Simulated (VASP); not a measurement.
```xyz
2
Lattice="0.0000 3.1838 3.2916 3.3232 0.0000 3.2916 3.3232 3.1838 0.0000" Properties=species:S:1:pos:R:3 pbc="T T T"
Hg     0.0000     0.0000     0.0000
Te     1.6931     1.5919     1.6458
```

The base run (VASP): PBE GGA, plane waves, VASP's PBE PAW potentials (set 64). Settings: 400 eV cut-off, 6×6×6 Γ-centred mesh, Gaussian smearing of 0.050 eV, potentials Hg Te.

One setting is varied; ΔE counts from the most expensive setting. The base run took about 60 core-seconds. Costs are core time on shared hosts, one run each; read them as rough ratios.

Pressures at a finite cut-off, here 400 eV, hold a Pulay part, which wasn't tested here.

| setting | cost over the base run | electronic steps | ΔE (meV/atom) | pressure (GPa) |
|---|---|---|---|---|
| KGAMMA = .FALSE., KSPACING = 0.6, KPOINTS file removed | about 1/3 | 13 | 149.6 | 3.48 |
| KGAMMA = .TRUE., KSPACING = 0.35, KPOINTS file removed | within a factor of 2 | 13 | 14.8 | 2.34 |
| KGAMMA = .TRUE., KSPACING = 0.3, KPOINTS file removed | within a factor of 2 | 13 | 5.7 | 2.24 |
| base run | reference | 13 | 5.7 | 2.24 |
| KGAMMA = .TRUE., KSPACING = 0.25, KPOINTS file removed | within a factor of 2 | 13 | 2.4 | 2.21 |
| KGAMMA = .TRUE., KSPACING = 0.16, KPOINTS file removed | about 4 times | 13 | 0.0 | 2.18 |

Left out are runs that failed, have no time on record or changed the cell.

The compound is HgTe in the zinc blende structure. The cell was not relaxed at this level, it is distorted from the ideal structure.
